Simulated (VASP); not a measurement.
Output of a VASP run:

OSZICAR:
```
       N       E                     dE             d eps       ncg     rms          rms(c)
DAV:   1     0.102062252670E+03    0.10206E+03   -0.10686E+04  7056   0.945E+02
DAV:   2    -0.190265989466E+02   -0.12109E+03   -0.11935E+03  7975   0.259E+02
DAV:   3    -0.224955333945E+02   -0.34689E+01   -0.34061E+01  7020   0.409E+01
DAV:   4    -0.225370685704E+02   -0.41535E-01   -0.41497E-01  7557   0.447E+00
DAV:   5    -0.225376125803E+02   -0.54401E-03   -0.54395E-03  7074   0.468E-01    0.243E+01
DAV:   6    -0.215513152671E+02    0.98630E+00   -0.15379E+01  6364   0.237E+01    0.971E+00
DAV:   7    -0.212064294186E+02    0.34489E+00   -0.78957E+00  6286   0.150E+01    0.632E+00
DAV:   8    -0.210373044420E+02    0.16912E+00   -0.10861E+00  6258   0.610E+00    0.218E+00
DAV:   9    -0.210403820492E+02   -0.30776E-02   -0.50663E-02  7368   0.141E+00    0.703E-01
DAV:  10    -0.210378448693E+02    0.25372E-02   -0.18924E-02  6172   0.843E-01    0.280E-01
DAV:  11    -0.210379774562E+02   -0.13259E-03   -0.93849E-04  6308   0.200E-01    0.835E-02
DAV:  12    -0.210379818709E+02   -0.44147E-05   -0.92321E-05  6344   0.616E-02    0.368E-02
DAV:  13    -0.210380025858E+02   -0.20715E-04   -0.44856E-05  5908   0.434E-02    0.163E-02
DAV:  14    -0.210380026674E+02   -0.81606E-07   -0.60965E-06  5170   0.151E-02
   1 F= -.21038003E+02 E0= -.21037963E+02  d E =-.794296E-04
```

OUTCAR:
```
------------------------ aborting loop because EDIFF is reached ----------------------------------------
  FORCE on cell =-STRESS in cart. coord.  units (eV):
  Direction    XX          YY          ZZ          XY          YZ          ZX
  --------------------------------------------------------------------------------------
  Total        0.5043721      1.8199281      0.8507502      1.4813132     -1.8013834      1.8474753
  in kB       14.1967005     51.2260183     23.9462999     41.6949328    -50.7040360     52.0013979
  external PRESSURE =      29.7896729 kB  Pullay stress =       0.0000000 kB
  volume of cell :       56.92
      direct lattice vectors                 reciprocal lattice vectors
     1.592150000  0.919228000  6.482100000     0.314040762  0.181311564  0.051423664
    -1.592150000  0.919228000  6.482100000    -0.314040762  0.181311564  0.051423664
     0.000000000 -1.838456000  6.482100000     0.000000000 -0.362623129  0.051423664
 POSITION                                       TOTAL-FORCE (eV/Angst)
 -----------------------------------------------------------------------------------
      1.49245     -0.93109     12.83899         2.896620     -0.187643      5.275937
      0.00112      0.10139      8.11989        -0.686328     -0.500176     -2.113196
      0.09858     -0.08952      4.95695        -2.210292      0.687819     -3.162742
 -----------------------------------------------------------------------------------
    total drift:                                0.000108      0.000040      0.000313
  FREE ENERGIE OF THE ION-ELECTRON SYSTEM (eV)
  ---------------------------------------------------
  free  energy   TOTEN  =       -21.0380026674 eV

  energy  without entropy=      -21.0379232378  energy(sigma->0) =      -21.03796295
```
(Selected blocks of OUTCAR.)

POSCAR:
```
MoS2
1
    1.5921500000     0.9192280000     6.4821000000
   -1.5921500000     0.9192280000     6.4821000000
    0.0000000000    -1.8384560000     6.4821000000
Mo S
1 2
Direct
  0.9601010000   1.0227180000   0.9978640000
  0.4362900000   0.4355850000   0.3807880000
  0.2696300000   0.2077160000   0.2873680000
```

Task: Reconstruct the remaining input files.

Result: This is not unique; one that fits is the input of the run itself, PBE GGA, plane waves, VASP's PBE PAW potentials (set 64).

### KPOINTS
```
Automatic mesh
0
Gamma
7 7 7
0 0 0
```

INCAR:
```
ALGO = Normal
EDIFF = 1E-6
ENCUT = 300
GGA = PE
ISIF = 2
ISMEAR = -1
LASPH = .TRUE.
LCHARG = .FALSE.
LMAXMIX = 4
LREAL = .FALSE.
LWAVE = .FALSE.
NELM = 100
PREC = Accurate
SIGMA = 0.05
SYSTEM = MoS2
```

POTCAR, in this order: Mo_sv S (PBE.64 set). Program: vasp_std.

At this cut-off the stress carries a Pulay error, which pulls relaxed volumes low.

The structure comes from a computed database's MoS2 entry; how it stands against other phases isn't given here. The cell was not relaxed at this level.
